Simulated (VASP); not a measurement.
OSZICAR of a VASP run on Cs$_{2}$AgBiBr$_{6}$ (space group Fm-3m):

### OSZICAR
```
       N       E                     dE             d eps       ncg     rms          rms(c)
DAV:   1     0.457428469439E+03    0.45743E+03   -0.23349E+04  1100   0.723E+02
DAV:   2     0.238265078305E+01   -0.45505E+03   -0.44746E+03  1280   0.220E+02
DAV:   3    -0.345896954355E+02   -0.36972E+02   -0.36830E+02  1224   0.756E+01
DAV:   4    -0.352906015327E+02   -0.70091E+00   -0.69956E+00  1208   0.123E+01
DAV:   5    -0.353100358702E+02   -0.19434E-01   -0.19423E-01  1269   0.180E+00    0.824E+00
DAV:   6    -0.340482991718E+02    0.12617E+01   -0.26150E+00  1296   0.100E+01    0.500E+00
DAV:   7    -0.339646846592E+02    0.83615E-01   -0.10284E+00  1192   0.378E+00    0.241E+00
DAV:   8    -0.339518307583E+02    0.12854E-01   -0.87230E-02  1168   0.127E+00    0.631E-01
DAV:   9    -0.339510396414E+02    0.79112E-03   -0.67661E-03  1208   0.396E-01    0.103E-01
DAV:  10    -0.339511067239E+02   -0.67082E-04   -0.51605E-04  1264   0.837E-02    0.661E-02
DAV:  11    -0.339511472762E+02   -0.40552E-04   -0.88563E-05  1200   0.393E-02    0.114E-02
DAV:  12    -0.339511484777E+02   -0.12014E-05   -0.85719E-06  1184   0.139E-02    0.725E-03
DAV:  13    -0.339511486515E+02   -0.17384E-06   -0.25292E-06   944   0.554E-03
   1 F= -.33951149E+02 E0= -.33951149E+02  d E =-.120032E-34
```

Which electronic solver shows in the log?

It is blocked Davidson (ALGO = Normal, or the opening steps of other solvers). The INCAR had ALGO = Normal.

Can the final energy be trusted as converged?

Only as far as self-consistency goes: the electronic loop met its threshold. That says nothing about the basis or k-mesh, and ENCUT = 210 eV is low for these potentials, so the energy shouldn't be taken as converged with cutoff. The run used EDIFF = 1E-6, NELM = 100 (LDA (Ceperley-Alder, Perdew-Zunger), plane waves, VASP's LDA PAW potentials (set 64)).

The structure comes from a computed database's Cs2AgBiBr6 entry; how it stands against other phases isn't given here. The cell was not relaxed at this level. The run is one of a series of settings (ENCUT = 210, GGA removed, KPOINTS 4×4×4 Γ-centred mesh shifted by (0.5, 0.5, 0.5), POTCAR Cs_sv Ag Bi_d Br (LDA.64 set) against the base run), some of them coarse on purpose.
